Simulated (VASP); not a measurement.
OSZICAR of a VASP run on TiN (rock salt):

File OSZICAR:
```
       N       E                     dE             d eps       ncg     rms          rms(c)
DAV:   1     0.139913620589E+03    0.13991E+03   -0.90242E+03  2880   0.172E+03
DAV:   2    -0.216250920384E+02   -0.16154E+03   -0.15472E+03  3048   0.432E+02
DAV:   3    -0.348318255190E+02   -0.13207E+02   -0.12740E+02  3532   0.122E+02
DAV:   4    -0.355313245415E+02   -0.69950E+00   -0.69446E+00  4072   0.268E+01
DAV:   5    -0.355514702754E+02   -0.20146E-01   -0.20137E-01  3684   0.389E+00    0.195E+01
DAV:   6    -0.250683602395E+02    0.10483E+02   -0.26708E+01  3780   0.864E+01    0.452E+00
DAV:   7    -0.257286404414E+02   -0.66028E+00   -0.23812E+00  3380   0.211E+01    0.440E+00
DAV:   8    -0.256722903563E+02    0.56350E-01   -0.22855E-01  3280   0.606E+00    0.234E+00
DAV:   9    -0.256702733886E+02    0.20170E-02   -0.11143E-01  3376   0.364E+00    0.683E-01
DAV:  10    -0.256780834381E+02   -0.78100E-02   -0.62524E-02  2940   0.283E+00    0.298E-01
DAV:  11    -0.256897303346E+02   -0.11647E-01   -0.20544E-02  3000   0.177E+00    0.150E-01
DAV:  12    -0.256908848394E+02   -0.11545E-02   -0.79178E-03  4368   0.757E-01    0.123E-01
DAV:  13    -0.256906737233E+02    0.21112E-03   -0.20242E-04  3128   0.157E-01    0.930E-02
DAV:  14    -0.256906633034E+02    0.10420E-04   -0.23256E-04  3124   0.170E-01    0.368E-02
DAV:  15    -0.256906293051E+02    0.33998E-04   -0.39517E-05  4296   0.650E-02    0.108E-02
DAV:  16    -0.256906335413E+02   -0.42362E-05   -0.48774E-06  3612   0.219E-02    0.545E-03
DAV:  17    -0.256906262785E+02    0.72629E-05   -0.13630E-06  3008   0.190E-02    0.346E-03
DAV:  18    -0.256906280042E+02   -0.17258E-05   -0.78753E-07  3144   0.113E-02    0.113E-03
DAV:  19    -0.256906264108E+02    0.15935E-05   -0.86658E-08  1480   0.417E-03    0.561E-04
DAV:  20    -0.256906266027E+02   -0.19198E-06   -0.17932E-08  1464   0.167E-03    0.360E-04
DAV:  21    -0.256906271851E+02   -0.58237E-06   -0.29153E-09  1452   0.885E-04    0.208E-04
DAV:  22    -0.256906271348E+02    0.50333E-07   -0.17355E-09  1452   0.695E-04
   1 F= -.25690627E+02 E0= -.25690703E+02  d E =0.227830E-03
```

Which electronic solver shows in the log?

It is blocked Davidson (ALGO = Normal, or the opening steps of other solvers). The INCAR had ALGO = Normal.

Can the final energy be trusted as converged?

The calculation finished and met its thresholds. It stopped with EDIFF = 1E-7, NELM = 100 (r2SCAN+rVV10, plane waves, VASP's PBE PAW potentials (set 64)).

The compound is TiN in the rock salt structure. It was relaxed first. The electron count is odd and the run is not spin-polarised, which forces a metal.
